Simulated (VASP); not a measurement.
Input for VASP

INCAR:
```
PREC=Accurate
ISIF=2
EDIFF=1E-6   # SCF stop (eV)
GGA=PS   # PBEsol
LCHARG=.False.
LREAL=.False.   # projection in real space or not
SYSTEM=CdAs2
LWAVE=.False.
ISMEAR=-1
ENCUT=300   # plane-wave cut-off (eV)
NELM=100   # most electronic steps
SIGMA=0.1   # width (eV)
ALGO=Normal   # blocked Davidson
LMAXMIX=4
LASPH=.True.   # aspherical one-centre terms
```

### POSCAR
```
CdAs2
6.155370
 -0.6529355668   0.6529355668   0.3838623836
  0.6529355668  -0.6529355668   0.3838623836
  0.6529355668   0.6529355668  -0.3838623836
Cd As
2 4
Cart
 -0.0001678044   0.6558182774   0.1884246089
 -0.0049361929   0.0005523835  -0.0026885721
  0.5742796838   0.3209524367   0.0980756874
  0.3259036471   0.5757520535  -0.0936286417
  0.0774172643   0.3200376740   0.4775624237
  0.3333751888   0.0856932226   0.2919100689
```

File KPOINTS:
```
Automatic mesh
0
Gamma
4 4 4
0 0 0
```

POTCAR, in this order: Cd As (PBE.64 set). Program: vasp_std.

Problem. Translate this PBEsol calculation to the unnamed code.

Solution. One equivalent input (not run):
Unnamed-code input:
```yaml
crystal:
  lattice:
    - [-4.0190600, 4.0190600, 2.3628150]
    - [4.0190600, -4.0190600, 2.3628150]
    - [4.0190600, 4.0190600, -2.3628150]
  atoms:
    - { symbol: Cd, position: [0.7476400, 0.2453040, 0.5020790] }
    - { symbol: Cd, position: [-0.0030790, -0.0072820, -0.0033570] }
    - { symbol: As, position: [0.3735250, 0.5675160, 0.6855440] }
    - { symbol: As, position: [0.3189390, 0.1276120, 0.6904630] }
    - { symbol: As, position: [0.8671250, 0.6813330, 0.3043600] }
    - { symbol: As, position: [0.4458490, 0.6355170, 0.3209110] }
kpoints:
  mp_grid: { grid: [4, 4, 4] }
hamiltonian:
  xc: pbesol
  pseudopotentials: { kind: paw }
scf:
  occupations: { method: fermi_dirac, width: 0.1 }
  max_iter: 100
output: { forces: true, stress: true, eigenvalues: true }
```
Limits of the translation: each code has its own PAW files, so the cut-off isn't converted (ENCUT is set for VASP's; basis.ecutwfc is left out, and the unnamed code then takes the one that its files recommend); the unnamed code stops its SCF on the density residual and VASP on the energy change (EDIFF).

The structure comes from a computed database's CdAs2 entry; how it stands against other phases isn't given here. The cell was not relaxed at this level, atoms are displaced from their ideal sites.
